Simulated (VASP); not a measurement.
All values below come from PBE GGA with D3 dispersion (Becke-Johnson damping), VASP's PBE PAW potentials (set 64) (plane waves; VASP).

A VASP calculation is set up with these files.

### KPOINTS
```
Automatic mesh
0
Gamma
12 12 1
0 0 0
```

### POSCAR
```
SnS2 monolayer
1
    3.5202483958     0.0000000000     0.0000000000
   -1.7601241980     3.0486248221     0.0000000000
    0.0000000000     0.0000000000    18.7754687444
S Sn
2 1
Direct
  0.6666670000   0.3333330000   0.4210207179
  0.3333330000   0.6666670000   0.5789792821
  0.0000000000   0.0000000000   0.5000000000
```

INCAR:
```
SYSTEM = SnS2 monolayer
PREC = Accurate
ENCUT = 400
EDIFF = 1E-6
NELM = 100
ALGO = Normal
LREAL = .FALSE.
LASPH = .TRUE.
ISMEAR = 0
SIGMA = 0.05
GGA = PE
IVDW = 12
LMAXMIX = 4
LWAVE = .FALSE.
LCHARG = .FALSE.
IBRION = 2
ISIF = 2
NSW = 30
EDIFFG = -0.02
```

POTCAR, in this order: S Sn_d (PBE.64 set). Program: vasp_std.

The resulting files:

**OSZICAR**
```
       N       E                     dE             d eps       ncg     rms          rms(c)
DAV:   1     0.184418928107E+03    0.18442E+03   -0.10539E+04   734   0.111E+03
DAV:   2     0.563421059122E+01   -0.17878E+03   -0.17630E+03   889   0.264E+02
DAV:   3    -0.129690273210E+02   -0.18603E+02   -0.18573E+02   765   0.105E+02
DAV:   4    -0.135167018087E+02   -0.54767E+00   -0.54736E+00   926   0.205E+01
DAV:   5    -0.135304418292E+02   -0.13740E-01   -0.13739E-01   970   0.296E+00    0.979E+00
DAV:   6    -0.130441538393E+02    0.48629E+00   -0.11369E+00   956   0.127E+01    0.690E+00
DAV:   7    -0.130215491317E+02    0.22605E-01   -0.61149E-01   881   0.589E+00    0.959E-01
DAV:   8    -0.130021288620E+02    0.19420E-01   -0.11382E-01   905   0.369E+00    0.767E-01
DAV:   9    -0.130024671760E+02   -0.33831E-03   -0.55847E-03   852   0.541E-01    0.226E-01
DAV:  10    -0.130024125799E+02    0.54596E-04   -0.80862E-04  1043   0.345E-01    0.135E-01
DAV:  11    -0.130024248942E+02   -0.12314E-04   -0.19151E-04   900   0.979E-02    0.450E-02
DAV:  12    -0.130024474842E+02   -0.22590E-04   -0.14569E-05   954   0.318E-02    0.211E-02
DAV:  13    -0.130025247858E+02   -0.77302E-04   -0.28676E-05   767   0.408E-02    0.153E-02
DAV:  14    -0.130025624798E+02   -0.37694E-04   -0.56153E-06   764   0.151E-02    0.104E-02
DAV:  15    -0.130026219745E+02   -0.59495E-04   -0.16936E-05   775   0.230E-02    0.920E-03
DAV:  16    -0.130026234187E+02   -0.14442E-05   -0.58697E-07   763   0.106E-02    0.515E-03
DAV:  17    -0.130026393368E+02   -0.15918E-04   -0.15582E-06   673   0.736E-03    0.484E-03
DAV:  18    -0.130026417889E+02   -0.24521E-05   -0.16976E-07   763   0.372E-03    0.299E-03
DAV:  19    -0.130026491108E+02   -0.73219E-05   -0.22837E-07   640   0.203E-03    0.148E-03
DAV:  20    -0.130026521439E+02   -0.30331E-05   -0.95925E-08   680   0.123E-03    0.969E-04
DAV:  21    -0.130026535205E+02   -0.13766E-05   -0.53514E-08   681   0.887E-04    0.243E-04
DAV:  22    -0.130026538081E+02   -0.28764E-06   -0.60151E-09   643   0.398E-04
   1 F= -.13762256E+02 E0= -.13762256E+02  d E =-.137623E+02
       N       E                     dE             d eps       ncg     rms          rms(c)
DAV:   1    -0.130251990300E+02   -0.22546E-01   -0.21355E+00   646   0.681E+00    0.509E-01
DAV:   2    -0.130354331495E+02   -0.10234E-01   -0.11845E-01   845   0.200E+00    0.282E-01
DAV:   3    -0.130350270984E+02    0.40605E-03   -0.20586E-03   885   0.351E-01    0.242E-01
DAV:   4    -0.130349001003E+02    0.12700E-03   -0.65615E-04   848   0.147E-01    0.118E-01
DAV:   5    -0.130348955496E+02    0.45507E-05   -0.13698E-04   913   0.699E-02    0.328E-02
DAV:   6    -0.130348938630E+02    0.16866E-05   -0.98908E-06   930   0.303E-02    0.249E-02
DAV:   7    -0.130348906335E+02    0.32295E-05   -0.68558E-06   817   0.143E-02    0.753E-03
DAV:   8    -0.130348917197E+02   -0.10863E-05   -0.21476E-06   672   0.909E-03    0.279E-03
DAV:   9    -0.130348926819E+02   -0.96221E-06   -0.30790E-07   624   0.382E-03
   2 F= -.13789454E+02 E0= -.13789454E+02  d E =-.271980E-01
       N       E                     dE             d eps       ncg     rms          rms(c)
DAV:   1    -0.130388331461E+02   -0.39414E-02   -0.79080E-01   646   0.412E+00    0.329E-01
DAV:   2    -0.130425400513E+02   -0.37069E-02   -0.42972E-02   827   0.121E+00    0.151E-01
DAV:   3    -0.130423923708E+02    0.14768E-03   -0.79580E-04   861   0.219E-01    0.121E-01
DAV:   4    -0.130423527589E+02    0.39612E-04   -0.28305E-04   845   0.966E-02    0.511E-02
DAV:   5    -0.130423539500E+02   -0.11912E-05   -0.34585E-05   903   0.375E-02    0.228E-02
DAV:   6    -0.130423536686E+02    0.28139E-06   -0.12301E-06   688   0.111E-02
   3 F= -.13793818E+02 E0= -.13793818E+02  d E =-.315619E-01
```

OUTCAR:
```
------------------------ aborting loop because EDIFF is reached ----------------------------------------
 Edisp (eV)   -0.75146
  FORCE on cell =-STRESS in cart. coord.  units (eV):
  Direction    XX          YY          ZZ          XY          YZ          ZX
  --------------------------------------------------------------------------------------
  Total       2.84303     2.84303    -0.01905    -0.00000    -0.00000     0.00000
  in kB      22.60602    22.60603    -0.15149    -0.00000    -0.00000     0.00000
  external pressure =       15.02 kB  Pullay stress =        0.00 kB
  volume of cell :      201.50
      direct lattice vectors                 reciprocal lattice vectors
     3.520248396  0.000000000  0.000000000     0.284070863  0.164008374  0.000000000
    -1.760124198  3.048624822  0.000000000     0.000000000  0.328016748  0.000000000
     0.000000000  0.000000000 18.775468744     0.000000000  0.000000000  0.053260987
 POSITION                                       TOTAL-FORCE (eV/Angst)
 -----------------------------------------------------------------------------------
      1.76013      1.01621      7.85487        -0.000000      0.000000      0.003733
     -0.00000      2.03242     10.92060         0.000000     -0.000000     -0.003733
      0.00000      0.00000      9.38773         0.000000      0.000000      0.000000
 -----------------------------------------------------------------------------------
    total drift:                                0.000000      0.000000      0.000000
  FREE ENERGIE OF THE ION-ELECTRON SYSTEM (eV)
  ---------------------------------------------------
  free  energy   TOTEN  =       -13.7938175052 eV

  energy  without entropy=      -13.7938175052  energy(sigma->0) =      -13.79381751

 reached required accuracy - stopping structural energy minimisation
```
(Selected blocks of OUTCAR.)

**CONTCAR**
```
SnS2 monolayer
   1.00000000000000
     3.5202483957999999    0.0000000000000000    0.0000000000000000
    -1.7601241980000000    3.0486248220999999    0.0000000000000000
     0.0000000000000000    0.0000000000000000   18.7754687444000012
  S               Sn
     2     1
Direct
     0.6666669999999968    0.3333330000000032    0.4183583198932004
     0.3333330000000032    0.6666669999999968    0.5816416801067996
     0.0000000000000000    0.0000000000000000    0.5000000000000000
```

The cell holds a wide vacuum, so values per volume refer to the whole cell.

The cell is a sheet with vacuum, built from a generated structure.
